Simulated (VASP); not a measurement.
Input of a VASP 6.6.1 run:

Contents of INCAR:

```
SYSTEM = RbSrSi2
ALGO = Normal
EDIFF = 1E-7
ENCUT = 520
GGA = PE
ISIF = 2
ISMEAR = 0
LASPH = .TRUE.
LCHARG = .FALSE.
LREAL = .FALSE.
LWAVE = .FALSE.
NBANDS = 22
NELM = 100
PREC = Accurate
SIGMA = 0.1
```

KPOINTS

```
k-points
0
G
  4 4 4
  0 0 0
```

File POSCAR:

```
RbSrSi2
1.0
    4.2621086200      0.0000000000      0.0000000000
    0.0000000000      4.2621086200      0.0000000000
    0.0000000000      0.0000000000      4.4857285600
Rb Sr Si
1 1 2
Direct
    0.0000000000      0.0000000000      0.5000000000
    0.0000000000      0.0000000000      0.0000000000
    0.5000000000      0.5000000000      0.2547778500
    0.5000000000      0.5000000000      0.7452221500
```

Potentials or basis: VASP PAW PBE potentials, release 64 (Rb_sv, Sr_sv, Si).

Run with:

```console
$ cat potpaw_PBE.64/Rb_sv/POTCAR potpaw_PBE.64/Sr_sv/POTCAR potpaw_PBE.64/Si/POTCAR > POTCAR
$ mpirun -np 1 vasp_std > vasp.out
```

Q: What does it give for the pressure?

A: 39.3 GPa.

Q: Predict the band gap on the k mesh.

A: None (metal or under the smearing width).

Q: What does it give for the largest force?

A: 1.205 eV/Å.

Stress tensor (GPa, compression positive):
```
  4.41   0.00   0.00
  0.00   4.41   0.00
  0.00   0.00 109.21
```

Caveat: the k mesh is coarse (spacing up to 0.37 Å⁻¹), so the values aren't converged; the pressure on the cell as given is tens of GPa; forces of over 1 eV/Å show positions far from the minimum, so gaps and moduli don't describe the material at rest.

Cost: the PBE single point behind this (4 atoms in its input) took 27 s on one MPI rank of AMD EPYC 7R43 (Zen 3). The host was shared with other jobs.
